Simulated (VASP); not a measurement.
Consider the following.

```
Ta
1.0
   -1.62993     1.62993     1.62993
    1.62993    -1.62993     1.62993
    1.62993     1.62993    -1.62993
Ta
1
Direct
  0.00000   0.00000   0.00000
```

The numbers are results of LDA (Ceperley-Alder, Perdew-Zunger), VASP's LDA PAW potentials (set 64) (plane waves; VASP 6.6.1), not measurements. Numerical set-up: 480 eV cut-off, 18×18×18 Γ-centred mesh, first-order Methfessel-Paxton smearing of 0.10 eV, potentials Ta_pv.

Stress in GPa, positive for a compressed cell; the cube axes lie along x, y and z, and the ions stay on their sites.

```
strain          σxx    σyy    σzz
------------  -----  -----  -----
none          -0.56  -0.56  -0.56
εzz = +0.5 %  -1.48  -1.48  -2.03
εzz = -0.5 %   0.38   0.38   0.97
εzz = +1.0 %  -2.35  -2.35  -3.49
εzz = -1.0 %   1.31   1.31   2.59
εzz = +1.5 %  -3.16  -3.16  -4.94
εzz = -1.5 %   2.24   2.24   4.27
εzz = +2.0 %  -3.92  -3.92  -6.38
εzz = -2.0 %   3.19   3.19   5.96
```

Problem. Fit C11 and C12 to these rows, and predict the stress for εzz = +3.0 %.

Solution. Least squares on Δσ_i = −C11 ε_i − C12 (ε_j + ε_k) over all components shown gives C11 = 307 GPa and C12 = 179 GPa, and so σxx, σyy, σzz = -5.94, -5.94, -9.77 GPa. The run gave -5.34, -5.34, -9.15 GPa; the difference holds the non-linear terms and numerical noise.

Left out are shears, moved atoms, failed runs and, from the fit, strains over 2.5 %.

The compound is Ta in the bcc structure.
